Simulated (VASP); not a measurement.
Computed with PBE GGA, VASP's PBE PAW potentials (set 64) (plane waves; VASP 6.6.1).

VASP input:

INCAR:
```
SYSTEM  =  Er
PREC  =  Accurate; ENCUT  =  300; LREAL  =  .FALSE.
LASPH  =  .TRUE.
EDIFF  =  1E-6; NELM  =  100; ALGO  =  Normal
LMAXMIX  =  6
ISMEAR  =  -1; SIGMA  =  0.1
GGA  =  PE
MAGMOM  =  3.0 3.0
ISPIN  =  2
ISIF  =  2
LWAVE  =  .FALSE.; LCHARG  =  .FALSE.; LORBIT  =  11
```

File KPOINTS:
```
Regular mesh
0
G
  7 7 4
```

**POSCAR**
```
Er
3.4860080
  0.5000000000  -0.8660255513   0.0000000000
  0.5000000000   0.8660255513   0.0000000000
  0.0000000000   0.0000000000   1.5702250253
Er
2
Cartesian
  0.5000000000   0.2886757611   0.3925562563
  0.5000000000  -0.2886757611   1.1776687690
```

POTCAR, in this order: Er (PBE.64 set). Program: vasp_std.

At this cut-off the stress carries a Pulay error, which pulls relaxed volumes low.

Q: What does the run give for the energy per atom (σ→0), cell moment, pressure, band gap (on the k-mesh)?

A: 
energy per atom (σ→0): -4.952 eV/atom
cell moment: 4.72 μB
band gap (on the k-mesh): none (metal, semimetal or under 0.01 eV)
pressure: 3.42 GPa

OSZICAR:
```
...
DAV:  31    -0.101087399116E+02   -0.42063E-04   -0.36045E-05  4283   0.193E-01    0.316E-02
DAV:  32    -0.101087395678E+02    0.34378E-06   -0.13480E-05  4372   0.425E-02    0.313E-02
DAV:  33    -0.101087364441E+02    0.31238E-05   -0.16028E-06  1825   0.317E-02    0.238E-02
DAV:  34    -0.101087389018E+02   -0.24578E-05   -0.15544E-06  1892   0.219E-02    0.147E-02
DAV:  35    -0.101087324072E+02    0.64947E-05   -0.22169E-06  1615   0.283E-02    0.620E-03
DAV:  36    -0.101087362413E+02   -0.38341E-05   -0.43008E-07  1607   0.115E-02    0.261E-03
DAV:  37    -0.101087364024E+02   -0.16112E-06   -0.24919E-07  1602   0.725E-03
   1 F= -.10108736E+02 E0= -.99034370E+01  d E =-.410599E+00  mag=     4.7234
```

The structure is ferromagnetic hcp Er, with the lattice scaled by 0.98 (volume -5.9 %) and not relaxed. The 4f electrons are in the valence, and without a U or spin–orbit coupling PBE leaves partly filled 4f bands at the Fermi level. Real Er has a localised 4f shell with a large orbital moment, so the spin moment and energy here don't describe its true ground state.
